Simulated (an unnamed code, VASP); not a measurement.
TlCuS3: VASP beside the unnamed code

```
Tl Cu S
1.0
     4.69703    0.00000    0.00000
     0.00000    4.69703    0.00000
     0.00000    0.00000    4.69703
Tl Cu S
1 1 3
Direct
  0.50000 0.50000 0.50000
  0.00000 0.00000 0.00000
  0.50000 0.00000 0.00000
  0.00000 0.50000 0.00000
  0.00000 0.00000 0.50000
```

Alike in both runs: functional PBE; k mesh 8 × 8 × 8; occupations gaussian, width 0.1 eV; no spin polarisation.

The unnamed code relaxed the structure, and its values are those at the end. VASP's run is a single point on that final structure, the one shown.

|  | VASP | unnamed code |
| --- | --- | --- |
| version | VASP 6.6.1 | unnamed code |
| potentials or method | VASP PAW PBE potentials, release 64 (Tl_d, Cu, S) | scalar-relativistic, plane waves, PAW |
| plane-wave cutoff (eV) | 520 | 420 |
| valence electrons in the cell | 42 | 50 |

```csv
,VASP,unnamed code,unnamed code less VASP
gap on the k mesh at the Fermi level (eV),none,none,-
pressure (GPa),0.0,0.0,-0.01
```

A gap of «none» marks a metal or a gap that the smearing closes. The two sets of potentials don't hold the same shells in valence.

Caveats: the run has no spin polarisation. With open d or f shells a metallic result of PBE can be an artefact of self-interaction; +U or a hybrid may open a gap. Spin-orbit coupling is left out, which matters for the levels of Tl.

Cost of the runs:

- unnamed code: 8.8 s of wall time on 1 thread of an AMD EPYC 9R45 (Zen 5), started by `dft run input.yaml --threads 1 --pin off --max-ram 2048MiB --backend cpu --events-out ev --progress --plain --runs-dir out`.

Each run was timed once on a shared host, so it is rough. The unnamed code's time covers its whole relaxation, of 4 steps. The unnamed code was a development build. These times show the scale of the cost.
